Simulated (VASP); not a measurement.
# NaIrF3 (Pm-3m) in VASP: further runs

One crystal, NaIrF3, is run at these levels: PBEsol; tasks: single point, relaxation of cell and atoms.

All numbers are computed with VASP 6.6.1; they aren't measurements. Logs are shortened: lines on timing, memory, paths and dates and some standing lists are left out, and cuts for length are marked.

**1. The crystal as given**

Symmetry: Pm-3m, No. 221, cubic system. Conventional cell: a = 4.207 Å, b = 4.207 Å, c = 4.207 Å, α = 90.00°, β = 90.00°, γ = 90.00°. Na (site symmetry m-3m) is surrounded by 12 F at 2.97 Å. Ir (site symmetry m-3m) has 6 F at 2.10 Å as nearest neighbours. Around F (site symmetry 4/mmm) lie 2 Ir at 2.10 Å.

The cell was built by a generator and needn't be a form met in nature.

**2. Single point, PBEsol**

File INCAR:

```
SYSTEM = NaIrF3
ALGO = Normal
EDIFF = 1E-6
ENCUT = 520
GGA = PS
ISIF = 2
ISMEAR = -1
LASPH = .TRUE.
LCHARG = .FALSE.
LREAL = .FALSE.
LWAVE = .FALSE.
NBANDS = 26
NELM = 100
PREC = Accurate
SIGMA = 0.02
```

File KPOINTS:

```
k-points
0
G
  6 6 6
  0 0 0
```

File POSCAR:

```
NaIrF3
1.0
    4.2071607026      0.0000000000      0.0000000000
    0.0000000000      4.2071607026      0.0000000000
    0.0000000000      0.0000000000      4.2071607026
Na Ir F
1 1 3
Direct
    0.0000000000      0.0000000000      0.0000000000
    0.5000000000      0.5000000000      0.5000000000
    0.5000000000      0.5000000000      0.0000000000
    0.5000000000      0.0000000000      0.5000000000
    0.0000000000      0.5000000000      0.5000000000
```

Potentials or basis: VASP PAW PBE potentials, release 64 (Na_pv, Ir, F).

Command:

```bash
cat potpaw_PBE.64/Na_pv/POTCAR potpaw_PBE.64/Ir/POTCAR potpaw_PBE.64/F/POTCAR > POTCAR
mpirun -np 1 vasp_std > vasp.out
```

OUTCAR:

```text
SYSTEM = NaIrF3
   EDIFF = 1E-6
   ENCUT = 520
   GGA = PS
   ISIF = 2
   ISMEAR = -1
   LASPH = .TRUE.
   LREAL = .FALSE.
   NELM = 100
   PREC = Accurate

 ion  position               nearest neighbor table
   1  0.000  0.000  0.000-
   2  0.500  0.500  0.500-   3 2.10   4 2.10   5 2.10   3 2.10   4 2.10   5 2.10
   3  0.500  0.500  0.000-   2 2.10   2 2.10
   4  0.500  0.000  0.500-   2 2.10   2 2.10
   5  0.000  0.500  0.500-   2 2.10   2 2.10

  LATTYP: Found a simple cubic cell.
 ALAT       =     4.2071607026

  Lattice vectors:

 A1 = (   4.2071607026,   0.0000000000,   0.0000000000)
 A2 = (   0.0000000000,   4.2071607026,   0.0000000000)
 A3 = (   0.0000000000,   0.0000000000,   4.2071607026)

Analysis of symmetry for initial positions (statically):
=====================================================================
 Subroutine PRICEL returns:
 Original cell was already a primitive cell.

 Routine SETGRP: Setting up the symmetry group for a
 simple cubic supercell.

 Subroutine GETGRP returns: Found 48 space group operations
 (whereof 48 operations were pure point group operations)
 out of a pool of 48 trial point group operations.

The static configuration has the point symmetry O_h .

Analysis of symmetry for dynamics (positions and initial velocities):
=====================================================================
 Subroutine PRICEL returns:
 Original cell was already a primitive cell.

 Routine SETGRP: Setting up the symmetry group for a
 simple cubic supercell.

 Subroutine GETGRP returns: Found 48 space group operations
 (whereof 48 operations were pure point group operations)
 out of a pool of 48 trial point group operations.

The dynamic configuration has the point symmetry O_h .

 Subroutine INISYM returns: Found 48 space group operations
 (whereof 48 operations are pure point group operations),
 and found     1 'primitive' translations

----------------------------------------------------------------------------------------

                                     Primitive cell

  volume of cell :      74.4676

  direct lattice vectors                    reciprocal lattice vectors
     4.207160703  0.000000000  0.000000000     0.237689993  0.000000000  0.000000000
     0.000000000  4.207160703  0.000000000     0.000000000  0.237689993  0.000000000
     0.000000000  0.000000000  4.207160703     0.000000000  0.000000000  0.237689993

  length of vectors
     4.207160703  4.207160703  4.207160703     0.237689993  0.237689993  0.237689993

  position of ions in fractional coordinates (direct lattice)
     0.000000000  0.000000000  0.000000000
     0.500000000  0.500000000  0.500000000
     0.500000000  0.500000000  0.000000000
     0.500000000  0.000000000  0.500000000
     0.000000000  0.500000000  0.500000000

  ion indices of the primitive-cell ions
   primitive index   ion index
                 1           1
                 2           2
                 3           3
                 4           4
                 5           5

----------------------------------------------------------------------------------------

 KPOINTS: k-points

Automatic generation of k-mesh.
 Grid dimensions read from file:
 generate k-points for:    6    6    6

 Generating k-lattice:

  Cartesian coordinates                     Fractional coordinates (reciprocal lattice)
     0.039614999  0.000000000  0.000000000     0.166666667  0.000000000  0.000000000
     0.000000000  0.039614999  0.000000000     0.000000000  0.166666667  0.000000000
     0.000000000  0.000000000  0.039614999     0.000000000  0.000000000  0.166666667

  Length of vectors
     0.039614999  0.039614999  0.039614999

  Shift w.r.t. Gamma in fractional coordinates (k-lattice)
     0.000000000  0.000000000  0.000000000

 Subroutine IBZKPT returns following result:
 ===========================================

 Found     20 irreducible k-points:

 Following reciprocal coordinates:
            Coordinates               Weight
  0.000000  0.000000  0.000000      1.000000
  0.166667  0.000000  0.000000      6.000000
  0.333333  0.000000  0.000000      6.000000
  0.500000  0.000000  0.000000      3.000000
  0.166667  0.166667  0.000000     12.000000
  0.333333  0.166667  0.000000     24.000000
[... 12 lines left out ...]
  0.500000  0.500000  0.333333      6.000000
  0.500000  0.500000  0.500000      1.000000
   k-points           NKPTS =     20   k-points in BZ     NKDIM =     20   number of bands    NBANDS=     26
   number of dos      NEDOS =    301   number of ions     NIONS =      5
   total plane-waves  NPLWV =  32768
   dimension x,y,z NGX =    32 NGY =   32 NGZ =   32
   dimension x,y,z NGXF=    64 NGYF=   64 NGZF=   64
   ions per type =               1   1   3
   NGX,Y,Z   is equivalent  to a cutoff of  12.64, 12.64, 12.64 a.u.
   NGXF,Y,Z  is equivalent  to a cutoff of  25.29, 25.29, 25.29 a.u.
 SYSTEM =  NaIrF3
   PREC   = accura    normal or accurate (medium, high low for compatibility)
   ISTART =      0    job   : 0-new  1-cont  2-samecut
   ICHARG =      2    charge: 1-file 2-atom 10-const
   ISPIN  =      1    spin polarized calculation?
   LNONCOLLINEAR =      F non collinear calculations
   LSORBIT =      F    spin-orbit coupling
   LASPH  =      T    aspherical Exc in radial PAW
   ENCUT  =  520.0 eV  38.22 Ry    6.18 a.u.   7.82  7.82  7.82*2*pi/ulx,y,z
   NELM   =    100;   NELMIN=  2; NELMDL= -5     # of ELM steps
   EDIFF  = 0.1E-05   stopping-criterion for ELM
   LREAL  =      F    real-space projection
   EDIFFG = 0.1E-04   stopping-criterion for IOM
   NSW    =      0    number of steps for IOM
   IBRION =     -1    ionic relax: 0-MD 1-quasi-New 2-CG
   NFREE  =      0    steps in history (QN), initial steepest desc. (CG)
   ISIF   =      2    stress and relaxation
   ISYM   =      2    0-nonsym 1-usesym 2-fastsym
   POTIM  = 0.5000    time-step for ionic-motion
   TEBEG  =    0.0;   TEEND  =   0.0 temperature during run
   PSTRESS=    0.0 pullay stress
   NELECT =      37.0000    total number of electrons
   NUPDOWN=      -1.0000    fix difference up-down
   EMIN   =  10.00;   EMAX   =-10.00  energy-range for DOS
   EFERMI =   0.00;   METHOD = LEGACY
   ISMEAR =    -1;   SIGMA  =   0.02  broadening in eV -4-tet -1-fermi 0-gaus
   EFERMI_NEDOS =   21; number of points for ismear=-14 and -15
   IALGO  =     38    algorithm
   IMIX   =      4    mixing-type and parameters
     AMIX     =   0.40;   BMIX     =  1.00
     AMIX_MAG =   1.60;   BMIX_MAG =  1.00
  volume/ion in A,a.u.               =      14.89       100.51
  Fermi-wavevector in a.u.,A,eV,Ry     =   1.296641  2.450296 22.875163  1.681277
  Thomas-Fermi vector in A             =   2.428084
   LORBIT       =      0    0 simple, 1 ext, 2 COOP (PROOUT), +10 PAW based schemes
   GGA     = PS    functional components
   LHFCALC =     F    Hartree Fock is set to
   AEXX    =    0.0000 exact exchange contribution
   IVDW    =     0    specifies the selected vdW correction
   LEPSILON=     F    determine dielectric tensor
   LRPA    =     F    only Hartree local field effects (RPA)
 non-spin polarized calculation
  energy-cutoff  :      520.00
  volume of cell :       74.47
 maximum number of plane-waves:      2016
 NGX is ok and might be reduce to    32
   NGX = 15   NGY = 15   NGZ = 15

 number of electron      36.9999976 magnetization

 Free energy of the ion-electron system (eV)
  ---------------------------------------------------
  ext. energy  EPLUGINS =         0.00000000
  ---------------------------------------------------
  free energy    TOTEN  =       -23.03920400 eV

  energy without entropy =      -23.03671347  energy(sigma->0) =      -23.03795873

 E-fermi :   3.2864     XC(G=0):  -9.3553

 val. band max:        3.2171352668   @ k =   0.3333   0.0000   0.0000
 cond. band min:       3.3401529805   @ k =   0.1667   0.1667   0.0000
 fundamental gap:      0.1230177137
 Fermi energy:         3.2864283505

 k-point     1 :       0.0000    0.0000    0.0000
  band No.  band energies     occupation
      1     -22.1019      2.00000
      2     -22.1019      2.00000
      3     -22.1019      2.00000
      4     -22.0692      2.00000
      5     -21.6872      2.00000
      6     -21.6872      2.00000
[... 18 lines left out ...]
     25      11.7836      0.00000
     26      11.7836      0.00000

 k-point     2 :       0.1667    0.0000    0.0000
  band No.  band energies     occupation
      1     -22.1386      2.00000
      2     -22.1018      2.00000
      3     -22.1018      2.00000
      4     -21.9989      2.00000
      5     -21.6864      2.00000
      6     -21.6685      2.00000
[... 18 lines left out ...]
     25      11.8801      0.00000
     26      11.8801      0.00000

 k-point     3 :       0.3333    0.0000    0.0000
  band No.  band energies     occupation
      1     -22.1703      2.00000
      2     -22.1015      2.00000
      3     -22.1015      2.00000
      4     -21.9021      2.00000
      5     -21.6847      2.00000
      6     -21.6269      2.00000
[... 18 lines left out ...]
     25      12.2216      0.00000
     26      12.2216      0.00000

 k-point     4 :       0.5000    0.0000    0.0000
  band No.  band energies     occupation
      1     -22.1824      2.00000
      2     -22.1014      2.00000
      3     -22.1014      2.00000
      4     -21.8596      2.00000
      5     -21.6832      2.00000
      6     -21.6021      2.00000
[... 18 lines left out ...]
     25      12.8041      0.00000
     26      12.8041      0.00000

 k-point     5 :       0.1667    0.1667    0.0000
  band No.  band energies     occupation
      1     -22.1418      2.00000
      2     -22.1081      2.00000
      3     -22.1016      2.00000
      4     -21.9548      2.00000
      5     -21.6766      2.00000
      6     -21.6595      2.00000
[... 18 lines left out ...]
     25      11.9569      0.00000
     26      13.1485      0.00000

 k-point     6 :       0.3333    0.1667    0.0000
  band No.  band energies     occupation
      1     -22.1573      2.00000
      2     -22.1083      2.00000
      3     -22.1014      2.00000
      4     -21.8741      2.00000
      5     -21.6710      2.00000
      6     -21.6215      2.00000
[... 311 lines left out ...]
 k-point    17 :       0.3333    0.3333    0.3333
  band No.  band energies     occupation
      1     -22.1215      2.00000
      2     -22.1082      2.00000
      3     -22.1082      2.00000
      4     -21.6976      2.00000
      5     -21.6128      2.00000
      6     -21.6128      2.00000
[... 18 lines left out ...]
     25      10.6265      0.00000
     26      12.1615      0.00000

 k-point    18 :       0.5000    0.3333    0.3333
  band No.  band energies     occupation
      1     -22.1164      2.00000
      2     -22.1111      2.00000
      3     -22.1047      2.00000
      4     -21.6705      2.00000
      5     -21.6150      2.00000
      6     -21.5871      2.00000
[... 18 lines left out ...]
     25      10.5550      0.00000
     26      10.7081      0.00000

 k-point    19 :       0.5000    0.5000    0.3333
  band No.  band energies     occupation
      1     -22.1103      2.00000
      2     -22.1103      2.00000
      3     -22.1046      2.00000
      4     -21.6470      2.00000
      5     -21.5879      2.00000
      6     -21.5879      2.00000
[... 18 lines left out ...]
     25      10.6285      0.00000
     26      11.3543      0.00000

 k-point    20 :       0.5000    0.5000    0.5000
  band No.  band energies     occupation
      1     -22.1059      2.00000
      2     -22.1059      2.00000
      3     -22.1059      2.00000
      4     -21.5916      2.00000
      5     -21.5916      2.00000
      6     -21.5916      2.00000
[... 18 lines left out ...]
     25      10.3310      0.00000
     26      10.3721      0.00000

------------------------ aborting loop because EDIFF is reached ----------------------------------------

  FORCE on cell =-STRESS in cart. coord.  units (eV):
  Direction    XX          YY          ZZ          XY          YZ          ZX
  --------------------------------------------------------------------------------------
  -------------------------------------------------------------------------------------
  Total        0.0956504      0.0956504      0.0956504     -0.0000000      0.0000000     -0.0000000
  in kB        2.0579273      2.0579273      2.0579273     -0.0000000      0.0000000     -0.0000000
  external PRESSURE =       2.0579273 kB  Pullay stress =       0.0000000 kB

 VOLUME and BASIS-vectors are now :
 -----------------------------------------------------------------------------
  energy-cutoff  :      520.00
  volume of cell :       74.47
      direct lattice vectors                 reciprocal lattice vectors
     4.207160703  0.000000000  0.000000000     0.237689993  0.000000000  0.000000000
     0.000000000  4.207160703  0.000000000     0.000000000  0.237689993  0.000000000
     0.000000000  0.000000000  4.207160703     0.000000000  0.000000000  0.237689993

 POSITION                                       TOTAL-FORCE (eV/Angst)
 -----------------------------------------------------------------------------------
      0.00000      0.00000      0.00000         0.000000      0.000000      0.000000
      2.10358      2.10358      2.10358         0.000000      0.000000      0.000000
      2.10358      2.10358      0.00000         0.000000      0.000000      0.000000
      2.10358      0.00000      2.10358         0.000000      0.000000      0.000000
      0.00000      2.10358      2.10358         0.000000      0.000000      0.000000
 -----------------------------------------------------------------------------------
    total drift:                                0.000000     -0.000000     -0.000000

  FREE ENERGIE OF THE ION-ELECTRON SYSTEM (eV)
  ---------------------------------------------------
  free  energy   TOTEN  =       -23.0392039961 eV

  energy  without entropy=      -23.0367134734  energy(sigma->0) =      -23.03795873
```

It took 21 s on 1 thread of Intel Xeon Platinum 8559C (Emerald Rapids), shared host; peak memory 0.19 GiB.

What came out:

```yaml
Free_energy: -23.0392 eV
Pressure: 0.2 GPa
Band_gap_on_the_k_mesh: none (metal or under the smearing width)
```

Caveat: the PAW data sets were made with another functional, which shifts forces and pressure a little; an odd number of electrons without spin polarisation forces a metal; a magnetic or distorted state may lie lower.

**3. Relaxation of cell and atoms, PBEsol**

This run uses another cell than the first one, of 17.22 Å³/atom, 1.156 times its volume.

File INCAR:

```
PREC = Accurate
ENCUT = 600
EDIFF = 1E-6
ISMEAR = -1
SIGMA = 0.02
LREAL = False
LASPH = True
NELM = 60
ALGO = Normal
ISIF = 3
LWAVE = False
LCHARG = False
GGA = PS
IBRION = 2
NSW = 100
EDIFFG = -0.01
```

File KPOINTS:

```
regular mesh
0
Gamma
  6 6 6
```

Changes to POSCAR since step 2:

```diff
@@ -2,5 +2,5 @@
 1.0
-    4.2071607026      0.0000000000      0.0000000000
-    0.0000000000      4.2071607026      0.0000000000
-    0.0000000000      0.0000000000      4.2071607026
+    4.4154000000      0.0000000000      0.0000000000
+    0.0000000000      4.4154000000      0.0000000000
+    0.0000000000      0.0000000000      4.4154000000
 Na Ir F
```

Potentials or basis: VASP PAW PBE potentials, release 64 (Na_pv, Ir, F).

Command:

```bash
cat potpaw_PBE.64/Na_pv/POTCAR potpaw_PBE.64/Ir/POTCAR potpaw_PBE.64/F/POTCAR > POTCAR
mpirun -np 1 vasp_std > vasp.out
```

Wall time 67 s (1 thread of Intel Xeon Platinum 8559C (Emerald Rapids), shared host); peak memory 0.23 GiB.

It converged, with:

```
Free energy                            : -23.0705 eV
Relaxed volume                         : 14.91 Å³/atom
Relaxed cell                           : a = 4.208 Å, b = 4.208 Å, c = 4.208 Å, α = 90.00°, β = 90.00°, γ = 90.00°
Space group after relaxing (to 0.05 Å) : Pm-3m (No. 221)
Energy gained by relaxing              : 77.7 meV/atom
Ionic steps                            : 3
Pressure after relaxing                : 0.0 GPa
Band gap on the k mesh                 : none (metal or under the smearing width)
```

The path:
| step | energy change (eV) | largest force (eV/Å) | pressure (GPa) | volume (Å³) |
| --- | --- | --- | --- | --- |
| 1 | 0.0000 | 0.0000 | -9.30 | 86.08 |
| 2 | -0.3883 | 0.0000 | 0.39 | 74.23 |
| 3 | -0.3886 | 0.0000 | -0.03 | 74.53 |

Final structure:
```cif
data_structure
_symmetry_space_group_name_H-M 'P 1'
_symmetry_Int_Tables_number 1
_cell_length_a 4.2083
_cell_length_b 4.2083
_cell_length_c 4.2083
_cell_angle_alpha 90.000
_cell_angle_beta 90.000
_cell_angle_gamma 90.000
_cell_volume 74.53
loop_
_atom_site_label
_atom_site_type_symbol
_atom_site_fract_x
_atom_site_fract_y
_atom_site_fract_z
_atom_site_occupancy
Na1 Na 0.00000 0.00000 0.00000 1
Ir1 Ir 0.50000 0.50000 0.50000 1
F1 F 0.50000 0.50000 0.00000 1
F2 F 0.50000 0.00000 0.50000 1
F3 F 0.00000 0.50000 0.50000 1
```

Levels at points of the mesh, in eV from the Fermi level:
| k point | band 16 | band 17 | band 18 | band 19 | band 20 | band 21 |
| --- | --- | --- | --- | --- | --- | --- |
| (0.00, 0.00, 0.00) | -2.12 | -2.12 | -2.12 | -0.85 | -0.85 | -0.43 |
| (0.50, 0.00, 0.00) | -2.09 | -1.10 | -1.10 | -0.83 | 0.13 | 2.74 |
| (0.50, 0.50, 0.00) | -1.08 | -1.08 | -0.41 | -0.33 | 2.65 | 4.53 |
| (0.50, 0.50, 0.50) | -0.40 | -0.40 | -0.40 | 2.65 | 2.65 | 4.33 |

Caveat: the PAW data sets were made with another functional, which shifts forces and pressure a little; an odd number of electrons without spin polarisation forces a metal; a magnetic or distorted state may lie lower.
